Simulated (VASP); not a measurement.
# GdNi: structure and properties in VASP, part 7 of 14

Wanted: the relaxed cell of GdNi and its properties. The start is a cell from a database of measured crystal structures.

VASP 6.6.1, plane waves and PAW; the level of theory is named at each step.

Still holding for the runs below: The k-mesh is coarse for a metal. A U on the itinerant d states of such a compound is hard to justify; it moves the bands at the Fermi level and favours large moments.

So far, largest spin moment in the PAW sphere (μB): step 2 (magnetic order: ferromagnetic) 7.01; step 3 (magnetic order: antiferromagnetic within the cell) 6.95; step 4 (magnetic order: antiferromagnetic, q = (0, 0, 1/2)) 6.96; step 6 (magnetic order: antiferromagnetic, q = (1/2, 1/2, 0)) 6.97.

### 8. Full relaxation (PBEsol + U)

This step: PBEsol, DFT+U (Gd f 7 eV, Ni d 3 eV), spin-polarised from a ferromagnetic start; plane waves and PAW (Gd, Ni) (VASP 6.6.1).

System of this step: GdNi. The structure is orthorhombic, space group Cmcm (No. 63). The conventional cell has a = 3.778 Å, b = 10.365 Å, c = 4.221 Å, α = 90.00°, β = 90.00°, γ = 90.00°. Gd has 7 Ni at 2.90 to 2.99 Å nearest. Nearest to Ni lie 2 Ni at 2.58 Å and 7 Gd at 2.90 to 2.99 Å. Farther neighbours are not listed.

The start need not lie at this functional's minimum. ISIF = 3 frees volume, shape and positions, and EDIFFG sets the threshold on forces and stress at which the search stops.

The input, INCAR:

```
SYSTEM = GdNi
PREC = Accurate
ENCUT = 450
EDIFF = 1E-06
NELM = 150
ISMEAR = 1
SIGMA = 0.2
LREAL = .FALSE.
ALGO = Normal
GGA = PS
NBANDS = 44
ISPIN = 2
MAGMOM = 7.01 7.01 -0.07 -0.07
LDAU = .TRUE.
LDAUTYPE = 2
LDAUL = 3 2
LDAUU = 7 3
LDAUJ = 0 0
LDAUPRINT = 1
LASPH = .TRUE.
LMAXMIX = 6
AMIX = 0.2
BMIX = 1E-04
AMIX_MAG = 0.8
BMIX_MAG = 1E-04
LORBIT = 11
LWAVE = .FALSE.
LCHARG = .FALSE.
KPAR = 8
IBRION = 2
NSW = 60
ISIF = 3
EDIFFG = -0.01
```

The input, POSCAR:

```
GdNi
1.0
    1.8890000000     -5.1825000000      0.0000000000
    1.8890000000      5.1825000000      0.0000000000
    0.0000000000      0.0000000000      4.2210000000
Gd Ni
2 2
Direct
    0.8600000000      0.1400000000      0.2500000000
    0.1400000000      0.8600000000      0.7500000000
    0.5720000000      0.4280000000      0.2500000000
    0.4280000000      0.5720000000      0.7500000000
```

The input, KPOINTS:

```
Automatic mesh
0
Gamma
6 6 5
0 0 0
```

The projector-augmented-wave data sets are Gd and Ni (PBE family, release 64).

Launch:

```
> mpirun -np 8 vasp_std
```

What it wrote:

```text
[... set-up lines as in an earlier step ...]
 entering main loop
       N       E                     dE             d eps       ncg     rms          rms(c)
DAV:   1     0.403110498595E+03    0.40311E+03   -0.17656E+04 10332   0.560E+03
DAV:   2     0.798457729609E+02   -0.32326E+03   -0.27161E+03  8648   0.461E+02
DAV:   3    -0.600663075241E+01   -0.85852E+02   -0.82154E+02  9464   0.201E+02
DAV:   4    -0.189086710246E+02   -0.12902E+02   -0.12707E+02 12760   0.804E+01
DAV:   5    -0.214836458933E+02   -0.25750E+01   -0.25651E+01 13588   0.311E+01    0.636E+01
DAV:   6    -0.325049284387E+02   -0.11021E+02   -0.13428E+01 11504   0.153E+02    0.538E+01
DAV:   7    -0.330592218850E+02   -0.55429E+00   -0.43821E+00 13032   0.273E+01    0.492E+01
DAV:   8    -0.333372248646E+02   -0.27800E+00   -0.24926E+00 12244   0.142E+01    0.350E+01
DAV:   9    -0.337206290090E+02   -0.38340E+00   -0.41748E+00 12328   0.191E+01    0.318E+01
DAV:  10    -0.333510330205E+02    0.36960E+00   -0.47805E+00 11840   0.202E+01    0.560E+00
DAV:  11    -0.331647848163E+02    0.18625E+00   -0.61221E-01 12008   0.762E+00    0.260E+00
DAV:  12    -0.331777569053E+02   -0.12972E-01   -0.13357E-01 13216   0.172E+00    0.358E+00
DAV:  13    -0.331793404679E+02   -0.15836E-02   -0.87210E-03 12368   0.511E-01    0.419E+00
DAV:  14    -0.331794402557E+02   -0.99788E-04   -0.86782E-04 13464   0.155E-01    0.406E+00
DAV:  15    -0.331796376764E+02   -0.19742E-03   -0.32152E-03 11688   0.479E-01    0.243E+00
DAV:  16    -0.331774282058E+02    0.22095E-02   -0.40441E-03 12856   0.670E-01    0.769E-01
DAV:  17    -0.331774495334E+02   -0.21328E-04   -0.15499E-03 13000   0.218E-01    0.450E-01
DAV:  18    -0.331774336301E+02    0.15903E-04   -0.26167E-04 12528   0.125E-01    0.339E-01
DAV:  19    -0.331774686896E+02   -0.35060E-04   -0.33601E-04 12356   0.134E-01    0.171E-01
DAV:  20    -0.331774608392E+02    0.78504E-05   -0.67060E-05 13096   0.930E-02    0.109E-01
DAV:  21    -0.331774615368E+02   -0.69756E-06   -0.17156E-05 11752   0.312E-02    0.597E-02
DAV:  22    -0.331774616863E+02   -0.14951E-06   -0.28919E-06  6764   0.164E-02
   1 F= -.33177462E+02 E0= -.33178626E+02  d E =-.331775E+02  mag=    14.8608
 curvature:   0.00 expect dE= 0.000E+00 dE for cont linesearch  0.000E+00
 trial: gam= 0.00000 g(F)=  0.826E-02 g(S)=  0.224E+00 ort = 0.000E+00 (trialstep = 0.100E+01)
 search vector abs. value=  0.233E+00
 bond charge predicted
       N       E                     dE             d eps       ncg     rms          rms(c)
DAV:   1    -0.448443242681E+02   -0.11667E+02   -0.11399E+02 10956   0.114E+02    0.581E+01
DAV:   2    -0.438145835654E+02    0.10297E+01   -0.99231E+01 10240   0.119E+02    0.348E+01
DAV:   3    -0.345149257498E+02    0.92997E+01   -0.18361E+01 12012   0.928E+01    0.415E+01
DAV:   4    -0.342749082725E+02    0.24002E+00   -0.25167E+00 12772   0.144E+01    0.402E+01
DAV:   5    -0.342784428147E+02   -0.35345E-02   -0.36008E-01 13416   0.559E+00    0.323E+01
DAV:   6    -0.336408975709E+02    0.63755E+00   -0.60604E-01 12396   0.152E+01    0.189E+01
DAV:   7    -0.332895970496E+02    0.35130E+00   -0.90756E-01 12552   0.150E+01    0.100E+01
DAV:   8    -0.333012480274E+02   -0.11651E-01   -0.66904E-01 13336   0.786E+00    0.963E+00
DAV:   9    -0.332687640139E+02    0.32484E-01   -0.24239E-01 13496   0.362E+00    0.395E+00
DAV:  10    -0.332424294662E+02    0.26335E-01   -0.71913E-02 13404   0.366E+00    0.865E+00
DAV:  11    -0.332370599272E+02    0.53695E-02   -0.60669E-02 12692   0.213E+00    0.255E+00
DAV:  12    -0.332352879927E+02    0.17719E-02   -0.20629E-02 13176   0.877E-01    0.217E+00
DAV:  13    -0.332348620423E+02    0.42595E-03   -0.12620E-02 12080   0.926E-01    0.184E+00
DAV:  14    -0.332350930031E+02   -0.23096E-03   -0.62783E-03 13680   0.652E-01    0.744E-01
DAV:  15    -0.332353443925E+02   -0.25139E-03   -0.19692E-03 12784   0.220E-01    0.870E-01
DAV:  16    -0.332353669438E+02   -0.22551E-04   -0.13826E-04 13656   0.961E-02    0.414E-01
DAV:  17    -0.332353711413E+02   -0.41975E-05   -0.19465E-05 11792   0.299E-02    0.278E-01
DAV:  18    -0.332354209050E+02   -0.49764E-04   -0.16063E-05  9696   0.457E-02    0.106E-01
DAV:  19    -0.332354264421E+02   -0.55370E-05   -0.21860E-05 10896   0.655E-02    0.140E-01
DAV:  20    -0.332354279001E+02   -0.14580E-05   -0.77031E-06 10264   0.161E-02    0.628E-02
DAV:  21    -0.332354267656E+02    0.11345E-05   -0.63999E-06  8080   0.405E-02    0.520E-02
DAV:  22    -0.332354267211E+02    0.44480E-07   -0.15912E-06  4836   0.153E-02
   2 F= -.33235427E+02 E0= -.33236043E+02  d E =-.579650E-01  mag=    14.8641
[... from here on, the cycles between the ionic steps are left out ...]
   3 F= -.33257884E+02 E0= -.33258699E+02  d E =-.804223E-01  mag=    14.8672
   4 F= -.33257841E+02 E0= -.33258648E+02  d E =-.803791E-01  mag=    14.8671
   5 F= -.33258320E+02 E0= -.33259162E+02  d E =-.479191E-03  mag=    14.8671
   6 F= -.33258737E+02 E0= -.33259607E+02  d E =-.895792E-03  mag=    14.8663
   7 F= -.33258595E+02 E0= -.33259433E+02  d E =-.754301E-03  mag=    14.8628
   8 F= -.33258829E+02 E0= -.33259700E+02  d E =-.988372E-03  mag=    14.8651
   9 F= -.33259062E+02 E0= -.33259945E+02  d E =-.232736E-03  mag=    14.8661
  10 F= -.33259067E+02 E0= -.33259949E+02  d E =-.237546E-03  mag=    14.8658
  11 F= -.33259055E+02 E0= -.33259939E+02  d E =-.226126E-03  mag=    14.8660
  12 F= -.33259151E+02 E0= -.33260027E+02  d E =-.957133E-04  mag=    14.8667
  13 F= -.33258817E+02 E0= -.33259667E+02  d E =0.238078E-03  mag=    14.8685
  14 F= -.33259136E+02 E0= -.33260004E+02  d E =-.808163E-04  mag=    14.8675
  15 F= -.33259154E+02 E0= -.33260025E+02  d E =-.984121E-04  mag=    14.8674
  16 F= -.33259160E+02 E0= -.33260035E+02  d E =-.104586E-03  mag=    14.8672
 curvature:  -2.47 expect dE=-0.862E-04 dE for cont linesearch -0.124E-04
 ZBRENT: bisectioning
 opt :   1.2238  next Energy=   -33.259168 (dE=-0.112E-03)
 bond charge predicted
       N       E                     dE             d eps       ncg     rms          rms(c)
DAV:   1    -0.332592285995E+02   -0.69178E-04   -0.15045E-03 10476   0.197E+00    0.227E-01
DAV:   2    -0.332592272548E+02    0.13447E-05   -0.54771E-04 11432   0.273E-01    0.145E-01
DAV:   3    -0.332591987178E+02    0.28537E-04   -0.10337E-04 12924   0.175E-01    0.729E-02
DAV:   4    -0.332591805331E+02    0.18185E-04   -0.61368E-05 11408   0.142E-01    0.569E-02
DAV:   5    -0.332591678713E+02    0.12662E-04   -0.30330E-05 12672   0.107E-01    0.448E-02
DAV:   6    -0.332591638363E+02    0.40350E-05   -0.66302E-06  9632   0.493E-02    0.310E-02
DAV:   7    -0.332591601929E+02    0.36433E-05   -0.12662E-06  4948   0.479E-02    0.231E-02
DAV:   8    -0.332591568944E+02    0.32985E-05   -0.45816E-06  8384   0.806E-02    0.153E-02
DAV:   9    -0.332591568594E+02    0.34996E-07   -0.33000E-06  7100   0.291E-02
  17 F= -.33259157E+02 E0= -.33260033E+02  d E =-.101590E-03  mag=    14.8669
 curvature:  -1.54 expect dE=-0.725E-04 dE for cont linesearch -0.279E-07
 trial: gam=-0.09970 g(F)=  0.612E-05 g(S)=  0.410E-04 ort =-0.258E-05 (trialstep = 0.106E+01)
 search vector abs. value=  0.512E-04
 reached required accuracy - stopping structural energy minimisation
```

Wall time 11 min (8 MPI ranks of Intel Xeon 6975P-C (Granite Rapids), shared host); peak memory 3.2 GiB; 72 min of CPU time.

Parts of OUTCAR (step 8):

```text
   k-points           NKPTS =     39   k-points in BZ     NKDIM =     39   number of bands    NBANDS=     44

   NELECT =      56.0000    total number of electrons

atom =   1  type =  1  l = 3

 onsite density matrix

spin component  1

  0.9904 -0.0000  0.0002 -0.0000 -0.0000 -0.0000 -0.0000
 -0.0000  0.9905  0.0000  0.0000 -0.0000  0.0000  0.0000
  0.0002  0.0000  0.9903 -0.0000 -0.0000  0.0000 -0.0000
 -0.0000  0.0000 -0.0000  0.9908  0.0000 -0.0003  0.0000
 -0.0000 -0.0000 -0.0000  0.0000  0.9903 -0.0000 -0.0001
 -0.0000  0.0000  0.0000 -0.0003 -0.0000  0.9906  0.0000
 -0.0000  0.0000 -0.0000  0.0000 -0.0001  0.0000  0.9904

spin component  2

  0.0025  0.0000  0.0006  0.0000  0.0000  0.0000  0.0000
  0.0000  0.0030  0.0000  0.0000  0.0000 -0.0000  0.0000
  0.0006  0.0000  0.0023  0.0000 -0.0000  0.0000  0.0000
  0.0000  0.0000  0.0000  0.0023 -0.0000 -0.0005  0.0000
  0.0000  0.0000 -0.0000 -0.0000  0.0032  0.0000  0.0006
  0.0000 -0.0000  0.0000 -0.0005  0.0000  0.0033  0.0000
  0.0000  0.0000  0.0000  0.0000  0.0006  0.0000  0.0028

 occupancies and eigenvectors

  o =  0.0018  v =  0.0000  0.0000  0.0000  0.0000  0.0000  0.0000  0.0000  0.6355 -0.0000 -0.7721 -0.0000 -0.0000 -0.0000  0.0000      0.0000  0.0000  0.0000  0.0000  0.0000  0.0000  0.0000  0.0000  0.0000  0.0000  0.0000  0.0000  0.0000  0.0000
  o =  0.0022  v =  0.0000  0.0000  0.0000  0.0000  0.0000  0.0000  0.0000  0.0000 -0.0000  0.0000 -0.9255  0.0000 -0.3787 -0.0000      0.0000  0.0000  0.0000  0.0000  0.0000  0.0000  0.0000  0.0000  0.0000  0.0000  0.0000  0.0000  0.0000  0.0000
  o =  0.0024  v =  0.0000  0.0000  0.0000  0.0000  0.0000  0.0000  0.0000  0.0000  0.0000 -0.0000  0.0000  0.6124  0.0000 -0.7905      0.0000  0.0000  0.0000  0.0000  0.0000  0.0000  0.0000  0.0000  0.0000  0.0000  0.0000  0.0000  0.0000  0.0000
  o =  0.0030  v =  0.0000  0.0000  0.0000  0.0000  0.0000  0.0000  0.0000  0.0000  1.0000  0.0000 -0.0000 -0.0000 -0.0000  0.0000      0.0000  0.0000  0.0000  0.0000  0.0000  0.0000  0.0000  0.0000  0.0000  0.0000  0.0000  0.0000  0.0000  0.0000
  o =  0.0030  v =  0.0000  0.0000  0.0000  0.0000  0.0000  0.0000  0.0000  0.7721 -0.0000  0.6355  0.0000 -0.0000 -0.0000  0.0000      0.0000  0.0000  0.0000  0.0000  0.0000  0.0000  0.0000  0.0000  0.0000  0.0000  0.0000  0.0000  0.0000  0.0000
  o =  0.0035  v =  0.0000  0.0000  0.0000  0.0000  0.0000  0.0000  0.0000 -0.0000 -0.0000 -0.0000  0.3787  0.0000 -0.9255  0.0000      0.0000  0.0000  0.0000  0.0000  0.0000  0.0000  0.0000  0.0000  0.0000  0.0000  0.0000  0.0000  0.0000  0.0000
  o =  0.0036  v =  0.0000  0.0000  0.0000  0.0000  0.0000  0.0000  0.0000 -0.0000  0.0000 -0.0000  0.0000 -0.7905 -0.0000 -0.6124      0.0000  0.0000  0.0000  0.0000  0.0000  0.0000  0.0000  0.0000  0.0000  0.0000  0.0000  0.0000  0.0000  0.0000
  o =  0.9901  v = -0.6162 -0.0000  0.7876  0.0000  0.0000 -0.0000  0.0000  0.0000  0.0000  0.0000  0.0000  0.0000  0.0000  0.0000      0.0000  0.0000  0.0000  0.0000  0.0000  0.0000  0.0000  0.0000  0.0000  0.0000  0.0000  0.0000  0.0000  0.0000
  o =  0.9902  v = -0.0000  0.0000  0.0000 -0.0000 -0.9188 -0.0000 -0.3948  0.0000  0.0000  0.0000  0.0000  0.0000  0.0000  0.0000      0.0000  0.0000  0.0000  0.0000  0.0000  0.0000  0.0000  0.0000  0.0000  0.0000  0.0000  0.0000  0.0000  0.0000
  o =  0.9904  v =  0.0000  0.0000 -0.0000 -0.5846 -0.0000 -0.8113  0.0000  0.0000  0.0000  0.0000  0.0000  0.0000  0.0000  0.0000      0.0000  0.0000  0.0000  0.0000  0.0000  0.0000  0.0000  0.0000  0.0000  0.0000  0.0000  0.0000  0.0000  0.0000
  o =  0.9904  v =  0.0000 -0.0000  0.0000  0.0000 -0.3948  0.0000  0.9188  0.0000  0.0000  0.0000  0.0000  0.0000  0.0000  0.0000      0.0000  0.0000  0.0000  0.0000  0.0000  0.0000  0.0000  0.0000  0.0000  0.0000  0.0000  0.0000  0.0000  0.0000
[...]
atom =   4  type =  2  l = 2

 onsite density matrix

spin component  1

spin component  2

  0.8777  0.0000  0.0000  0.0000 -0.0000
  0.0000  0.8438 -0.0000 -0.0000  0.0000
  0.0000 -0.0000  0.8615  0.0000  0.0200
  0.0000 -0.0000  0.0000  0.8931 -0.0000
 -0.0000  0.0000  0.0200 -0.0000  0.8610

 occupancies and eigenvectors

  o =  0.8056  v =  0.0000 -1.0000  0.0000  0.0000 -0.0000  0.0000  0.0000  0.0000  0.0000  0.0000      0.0000  0.0000  0.0000  0.0000  0.0000  0.0000  0.0000  0.0000  0.0000  0.0000
  o =  0.8270  v =  0.0000  0.0000  0.6165 -0.0000 -0.7874  0.0000  0.0000  0.0000  0.0000  0.0000      0.0000  0.0000  0.0000  0.0000  0.0000  0.0000  0.0000  0.0000  0.0000  0.0000
  o =  0.8413  v =  0.0000  0.0000  0.0000  0.0000  0.0000  0.0000  0.0000 -0.7028  0.0000  0.7113      0.0000  0.0000  0.0000  0.0000  0.0000  0.0000  0.0000  0.0000  0.0000  0.0000
  o =  0.8438  v =  0.0000  0.0000  0.0000  0.0000  0.0000  0.0000  1.0000  0.0000  0.0000 -0.0000      0.0000  0.0000  0.0000  0.0000  0.0000  0.0000  0.0000  0.0000  0.0000  0.0000
  o =  0.8661  v =  1.0000  0.0000  0.0000  0.0000  0.0000  0.0000  0.0000  0.0000  0.0000  0.0000      0.0000  0.0000  0.0000  0.0000  0.0000  0.0000  0.0000  0.0000  0.0000  0.0000
  o =  0.8669  v =  0.0000 -0.0000  0.7874 -0.0000  0.6165  0.0000  0.0000  0.0000  0.0000  0.0000      0.0000  0.0000  0.0000  0.0000  0.0000  0.0000  0.0000  0.0000  0.0000  0.0000
  o =  0.8749  v =  0.0000 -0.0000 -0.0000 -1.0000 -0.0000  0.0000  0.0000  0.0000  0.0000  0.0000      0.0000  0.0000  0.0000  0.0000  0.0000  0.0000  0.0000  0.0000  0.0000  0.0000
  o =  0.8777  v =  0.0000  0.0000  0.0000  0.0000  0.0000  1.0000  0.0000  0.0000  0.0000  0.0000      0.0000  0.0000  0.0000  0.0000  0.0000  0.0000  0.0000  0.0000  0.0000  0.0000
  o =  0.8813  v =  0.0000  0.0000  0.0000  0.0000  0.0000  0.0000  0.0000 -0.7113 -0.0000 -0.7028      0.0000  0.0000  0.0000  0.0000  0.0000  0.0000  0.0000  0.0000  0.0000  0.0000
  o =  0.8931  v =  0.0000  0.0000  0.0000  0.0000  0.0000  0.0000 -0.0000 -0.0000  1.0000 -0.0000      0.0000  0.0000  0.0000  0.0000  0.0000  0.0000  0.0000  0.0000  0.0000  0.0000

 E-fermi :   5.1233

 spin component 1
 k-point     1 :       0.0000    0.0000    0.0000
  band No.  band energies     occupation
    ...
     30       3.2535      1.00000
     31       3.4383      1.00000
     32       3.4774      1.00000
     33       3.6182      1.00000
     34       3.8957      1.00000
     35       5.8251     -0.00000
     36       5.9892     -0.00000
     37       6.0919     -0.00000
     38       6.8494     -0.00000
     39       7.1779     -0.00000
    ...

 k-point     2 :       0.1667   -0.0000    0.0000
  band No.  band energies     occupation
    ...
     31       3.3504      1.00000
     32       3.4839      1.00000
     33       3.7005      1.00000
     34       3.8244      1.00000
     35       4.9846      0.95745
     36       5.4817     -0.01474
     37       6.1877     -0.00000
     38       6.8762     -0.00000
     39       6.9980     -0.00000
     40       7.6733     -0.00000
    ...

  Total       -0.0274180     -0.0399311     -0.0323923      0.0000000     -0.0000000      0.0000000
  in kB       -0.5632601     -0.8203228     -0.6654487      0.0000000     -0.0000000      0.0000000
  external PRESSURE =      -0.6830105 kB  Pullay stress =       0.0000000 kB

 POSITION                                       TOTAL-FORCE (eV/Angst)
 -----------------------------------------------------------------------------------
      1.85870     -3.69958      1.02504         0.000000     -0.006294     -0.000000
      1.85870      3.69958      3.07513         0.000000      0.006294      0.000000
      1.85870     -0.73638      1.02504         0.000000      0.004880      0.000000
      1.85870      0.73638      3.07513         0.000000     -0.004880     -0.000000
 -----------------------------------------------------------------------------------
    total drift:                               -0.000000     -0.000000      0.000000

  FREE ENERGIE OF THE ION-ELECTRON SYSTEM (eV)
  ---------------------------------------------------
  free  energy   TOTEN  =       -33.2591568594 eV

  energy  without entropy=      -33.2617845915  energy(sigma->0) =      -33.26003277

 reached required accuracy - stopping structural energy minimisation

 magnetization (x)
# of ion       s       p       d       f       tot
--------------------------------------------------
    1        0.007  -0.056   0.155   6.909   7.015
    2        0.007  -0.056   0.155   6.909   7.015
    3       -0.004   0.049  -0.097   0.000  -0.052
    4       -0.004   0.049  -0.097   0.000  -0.052
--------------------------------------------------
tot          0.006  -0.014   0.116  13.818  13.926

[... 7 parts as in an earlier step ...]

[... 14 further parts left out ...]
```

CONTCAR:

```
GdNi
   1.00000000000000
     1.8587025172940990   -5.1167654887441083   -0.0000000000000000
     1.8587025172940990    5.1167654887441083    0.0000000000000000
     0.0000000000000000   -0.0000000000000000    4.1001703677816783
  Gd              Ni
     2     2
Direct
     0.8615151439712013    0.1384848560287988    0.2500000000000000
     0.1384848560287988    0.8615151439712013    0.7500000000000000
     0.5719578320440225    0.4280421679559775    0.2500000000000000
     0.4280421679559775    0.5719578320440225    0.7500000000000000
```

The magnetic order is the lowest of the few collinear ones that converged above; longer or canted patterns were not tried. The run keeps the 8 symmetry operations of its start, so it cannot find a distortion of lower symmetry.

Step by step:

```csv
step,energy less that of the first step (eV),largest force (eV/Å),pressure (GPa),volume (Å³)
1,0.0000,0.2712,-4.81,82.65
2,-0.0580,0.0915,2.93,75.44
3,-0.0804,0.0556,-0.01,77.80
4,-0.0804,0.0505,0.12,77.70
5,-0.0809,0.0269,0.15,77.74
6,-0.0813,0.0106,0.11,77.79
7,-0.0811,0.0726,0.10,77.89
8,-0.0814,0.0240,0.09,77.82
9,-0.0816,0.0056,-0.06,78.00
10,-0.0816,0.0031,0.11,78.02
11,-0.0816,0.0026,-0.12,78.05
12,-0.0817,0.0067,-0.14,78.00
13,-0.0814,0.0293,0.11,77.84
14,-0.0817,0.0147,-0.07,77.94
15,-0.0817,0.0122,-0.05,77.96
16,-0.0817,0.0088,-0.05,77.98
17,-0.0817,0.0063,-0.07,77.99
```

```
conventional cell, symmetrised  before   after  change
                         a (Å)   3.778   3.717  -1.6 %
                         b (Å)  10.365  10.234  -1.3 %
                         c (Å)   4.221   4.100  -2.9 %
              volume (Å³/atom)   20.66   19.50  -5.6 %
```

The atoms that moved most (Å, as changes of fractional coordinates times the final cell):

| atom | dx | dy | dz | length |
| --- | --- | --- | --- | --- |
| Gd1 | 0.000 | -0.016 | 0.000 | 0.016 |
| Gd2 | 0.000 | 0.016 | 0.000 | 0.016 |

The relaxed structure:

```xyz
4
Lattice="1.8587 -5.1168 0.0000 1.8587 5.1168 0.0000 0.0000 0.0000 4.1002" Properties=species:S:1:pos:R:3 pbc="T T T"
Gd    1.8587   -3.6996    1.0250
Gd    1.8587    3.6996    3.0751
Ni    1.8587   -0.7364    1.0250
Ni    1.8587    0.7364    3.0751
```

Numbers from this step:

```
electrons                                         : 56
bands                                             : 44
irreducible k-points                              : 39
free energy (TOTEN)                               : -33.26 eV
energy at zero smearing                           : -33.26 eV
Fermi energy                                      : 5.123 eV
pressure                                          : -0.06830 GPa
moment of the cell, from the last line of the log : 14.87 μB
SCF cycles over all ionic steps                   : 220
```

Spin moment in the PAW sphere by atom:

| atom | spin moment in the PAW sphere (μB) |
| --- | --- |
| Gd1 | 7.01 |
| Gd2 | 7.01 |
| Ni3 | -0.05 |
| Ni4 | -0.05 |

It ends with a largest force of 0.006 eV/Å and a pressure of -0.07 GPa.

(Part 7 of 14 ends here.)

[Lines on the potential files, build, host, timing and source positions are cut from VASP's logs without a mark.]

[Logs are printed without paths, hosts, clocks, repeated set-up lines and the standing remarks that a program may print on its own settings, such as how far it seeks lower states.]

[Hosts, paths, dates, database ids (printed as entryN), source tags and the programs' standing remarks are cut or masked in the printed files.]

[A measured line is paired with the nearest computed mode of its activity, which favours agreement.]

[In band tables of VASP the shares of atoms and orbitals are scaled to a sum of 1 inside the atoms' spheres.]
